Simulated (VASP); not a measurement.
Given:

```
CELL_PARAMETERS angstrom
      0.00000     3.26169     3.26169
      3.26169     0.00000     3.26169
      3.26169     3.26169     0.00000
ATOMIC_POSITIONS crystal
  Sr 0.00000 0.00000 0.00000
  Cl 0.25000 0.25000 0.25000
  Cl 0.75000 0.75000 0.75000
```

Calculation: PBEsol GGA, VASP's PBE PAW potentials (set 64) (plane waves; VASP). Run with 500 eV cut-off, 6×6×6 Γ-centred mesh, Gaussian smearing of 0.050 eV, potentials Sr_sv Cl.

Energy and stress use the plane-wave basis of the starting cell.

Problem. The ions, cell shape and volume at an external pressure of 20.0 GPa are relaxed. What does this cell relax into?

Solution. 
```
CELL_PARAMETERS angstrom
      0.00000     3.15150     3.15150
      3.15150     0.00000     3.15150
      3.15150     3.15150     0.00000
ATOMIC_POSITIONS crystal
  Sr 0.00000 0.00000 0.00000
  Cl 0.25000 0.25000 0.25000
  Cl 0.75000 0.75000 0.75000
```
Space group Fm-3m (225), at a tolerance of 0.03 Å.

Problem. How do energy and volume change from the first to the last step?

Solution. The energy (σ→0) changes by +206.0 meV/atom and the volume by -9.8 %, in 4 ionic steps.

```
step  E(σ→0) (eV)  max force (eV/Å)  pressure (GPa)  volume (Å³)
----  -----------  ----------------  --------------  -----------
1        -12.9850             0.000            9.96        69.40
2        -11.2076             0.000           36.29        55.83
3        -12.3832             0.000           19.73        62.73
4        -12.3670             0.000           19.97        62.60
```

The compound is SrCl2 in the fluorite structure. This run relaxes it under an external pressure of 20 GPa. Symmetry was kept, so distortions that lower it aren't found. Under pressure SrCl2 turns into denser structures such as the cotunnite type, which this run can't reach, so the relaxed cell isn't the stable phase at 20 GPa.
